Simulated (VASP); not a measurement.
Method: PBE GGA, VASP's PBE PAW potentials (set 64) (plane waves; VASP 6.6.1).

A VASP calculation is set up with these files.

**POSCAR**
```
Na2S
1
   -0.0000000000     2.8521318715     2.8521318715
    2.8521318715    -0.0000000000     2.8521318715
    2.8521318715     2.8521318715     0.0000000000
Na S
2 1
Direct
  0.2500000000   0.2500000000   0.2500000000
  0.7500000000   0.7500000000   0.7500000000
  0.0000000000   0.0000000000   0.0000000000
```

### INCAR
```
SYSTEM = Na2S
PREC = Accurate
ENCUT = 500
EDIFF = 1E-6
NELM = 100
ALGO = Normal
LREAL = .FALSE.
LASPH = .TRUE.
ISMEAR = 0
SIGMA = 0.05
GGA = PE
LWAVE = .FALSE.
LCHARG = .FALSE.
IBRION = 2
ISIF = 3
NSW = 40
EDIFFG = -0.02
PSTRESS = 300
```

**KPOINTS**
```
Automatic mesh
0
Gamma
7 7 7
0 0 0
```

POTCAR, in this order: Na_pv S (PBE.64 set). Program: vasp_std.

Output

### OUTCAR
```
 ion  position               nearest neighbor table
   1  0.250  0.250  0.250-   3 2.47   3 2.47   3 2.47   3 2.47
   2  0.750  0.750  0.750-   3 2.47   3 2.47   3 2.47   3 2.47
   3  0.000  0.000  0.000-   2 2.47   2 2.47   1 2.47   2 2.47   1 2.47   1 2.47   2 2.47   1 2.47
  LATTYP: Found a face centered cubic cell.
 ALAT       =     5.7042637430
 Subroutine PRICEL returns:
 Original cell was already a primitive cell.
 Subroutine GETGRP returns: Found 48 space group operations
The static configuration has the point symmetry O_h .
The dynamic configuration has the point symmetry O_h .
 Subroutine INISYM returns: Found 48 space group operations
 Subroutine IBZKPT returns following result:
 Found     20 irreducible k-points:

 Following reciprocal coordinates:
            Coordinates               Weight
  0.000000  0.000000  0.000000      1.000000
  0.142857  0.000000  0.000000      8.000000
  0.285714  0.000000  0.000000      8.000000
  0.428571  0.000000  0.000000      8.000000
  0.142857  0.142857  0.000000      6.000000
  0.285714  0.142857  0.000000     24.000000
  0.428571  0.142857  0.000000     24.000000
 -0.428571  0.142857  0.000000     24.000000
 -0.285714  0.142857  0.000000     24.000000
 -0.142857  0.142857  0.000000     12.000000
  0.285714  0.285714  0.000000      6.000000
  0.428571  0.285714  0.000000     24.000000
 -0.428571  0.285714  0.000000     24.000000
 -0.285714  0.285714  0.000000     12.000000
  0.428571  0.428571  0.000000      6.000000
 -0.428571  0.428571  0.000000     12.000000
  0.428571  0.285714  0.142857     24.000000
 -0.428571  0.285714  0.142857     48.000000
 -0.428571  0.428571  0.142857     24.000000
 -0.285714  0.428571  0.142857     24.000000
   k-points           NKPTS =     20   k-points in BZ     NKDIM =     20   number of bands    NBANDS=     14
   number of dos      NEDOS =    301   number of ions     NIONS =      3
   total plane-waves  NPLWV =  27000
   dimension x,y,z NGX =    30 NGY =   30 NGZ =   30
   dimension x,y,z NGXF=    60 NGYF=   60 NGZF=   60
   ions per type =               2   1
   PREC   = accura    normal or accurate (medium, high low for compatibility)
   ISTART =      0    job   : 0-new  1-cont  2-samecut
   ICHARG =      2    charge: 1-file 2-atom 10-const
   ISPIN  =      1    spin polarized calculation?
   LNONCOLLINEAR =      F non collinear calculations
   LSORBIT =      F    spin-orbit coupling
   INIWAV =      1    electr: 0-lowe 1-rand  2-diag
   ENCUT  =  500.0 eV  36.75 Ry    6.06 a.u.   7.35  7.35  7.35*2*pi/ulx,y,z
   NELM   =    100;   NELMIN=  2; NELMDL= -5     # of ELM steps
   EDIFF  = 0.1E-05   stopping-criterion for ELM
   LREAL  =      F    real-space projection
   NLSPLINE    = F    spline interpolate recip. space projectors
   LMAXMIX     =    2 max onsite mixed and CHGCAR
   VOSKOWN=      0    Vosko Wilk Nusair interpolation
   EDIFFG = -.2E-01   stopping-criterion for IOM
   NSW    =     40    number of steps for IOM
   NBLOCK =      1;   KBLOCK =     40    inner block; outer block
   IBRION =      2    ionic relax: 0-MD 1-quasi-New 2-CG
   NFREE  =      1    steps in history (QN), initial steepest desc. (CG)
   ISIF   =      3    stress and relaxation
   ISYM   =      2    0-nonsym 1-usesym 2-fastsym
   TEIN   =    0.0    initial temperature
   TEBEG  =    0.0;   TEEND  =   0.0 temperature during run
   SMASS  =  -3.00    Nose mass-parameter (am)
   PSTRESS=  300.0 pullay stress
   NELECT =      20.0000    total number of electrons
   EFERMI =   0.00;   METHOD = LEGACY
   ISMEAR =     0;   SIGMA  =   0.05  broadening in eV -4-tet -1-fermi 0-gaus
   IALGO  =     38    algorithm
   LDIAG  =      T    sub-space diagonalisation (order eigenvalues)
   IMIX   =      4    mixing-type and parameters
     AMIX     =   0.40;   BMIX     =  1.00
...
```

OSZICAR:
```
       N       E                     dE             d eps       ncg     rms          rms(c)
DAV:   1     0.150432867463E+03    0.15043E+03   -0.10889E+04   560   0.166E+03
DAV:   2     0.779248184472E+00   -0.14965E+03   -0.14477E+03   602   0.391E+02
DAV:   3    -0.922579473320E+01   -0.10005E+02   -0.99828E+01   710   0.995E+01
DAV:   4    -0.935655747265E+01   -0.13076E+00   -0.13069E+00   698   0.129E+01
DAV:   5    -0.935947732197E+01   -0.29198E-02   -0.29198E-02   716   0.178E+00    0.462E+00
DAV:   6    -0.849812220016E+01    0.86136E+00   -0.16068E+00   774   0.881E+00    0.430E+00
DAV:   7    -0.840231564599E+01    0.95807E-01   -0.37671E-01   638   0.404E+00    0.272E+00
DAV:   8    -0.840713352110E+01   -0.48179E-02   -0.15716E-02   656   0.165E+00    0.192E-01
DAV:   9    -0.840781306982E+01   -0.67955E-03   -0.25681E-03   724   0.778E-01    0.164E-01
DAV:  10    -0.840798873679E+01   -0.17567E-03   -0.36050E-04   572   0.175E-01    0.693E-02
DAV:  11    -0.840801483153E+01   -0.26095E-04   -0.79929E-05   620   0.149E-01    0.408E-02
DAV:  12    -0.840801785380E+01   -0.30223E-05   -0.18325E-05   650   0.254E-02    0.331E-02
DAV:  13    -0.840801724415E+01    0.60965E-06   -0.60862E-07   544   0.544E-03
   1 F= 0.28057614E+00 E0= 0.28057614E+00  d E =0.280576E+00
```

**OUTCAR**
```
------------------------ aborting loop because EDIFF is reached ----------------------------------------
  FORCE on cell =-STRESS in cart. coord.  units (eV):
  Direction    XX          YY          ZZ          XY          YZ          ZX
  --------------------------------------------------------------------------------------
  Total        8.6439266      8.6439266      8.6439266      0.0000000      0.0000000     -0.0000000
  in kB      298.4577430    298.4577430    298.4577430      0.0000000      0.0000000     -0.0000000
  external PRESSURE =      -1.5422570 kB  Pullay stress =     300.0000000 kB
  volume of cell :       46.40
      direct lattice vectors                 reciprocal lattice vectors
     0.000000000  2.852131872  2.852131872    -0.175307462  0.175307462  0.175307462
     2.852131872  0.000000000  2.852131872     0.175307462 -0.175307462  0.175307462
     2.852131872  2.852131872  0.000000000     0.175307462  0.175307462 -0.175307462
 POSITION                                       TOTAL-FORCE (eV/Angst)
 -----------------------------------------------------------------------------------
      1.42607      1.42607      1.42607        -0.000000     -0.000000      0.000000
      4.27820      4.27820      4.27820         0.000000      0.000000     -0.000000
      0.00000      0.00000      0.00000        -0.000000     -0.000000     -0.000000
 -----------------------------------------------------------------------------------
    total drift:                                0.000000     -0.000000      0.000000
  FREE ENERGIE OF THE ION-ELECTRON SYSTEM (eV)
  ---------------------------------------------------
  free  energy   TOTEN  =        -8.4080172441 eV

  energy  without entropy=       -8.4080172441  energy(sigma->0) =       -8.40801724
  enthalpy is  TOTEN    =         0.2805761391 eV   P V=        8.6885933833

 reached required accuracy - stopping structural energy minimisation
```
(Selected blocks of OUTCAR.)

The compound is Na2S in the antifluorite structure. It was relaxed first under an external pressure of 30 GPa.
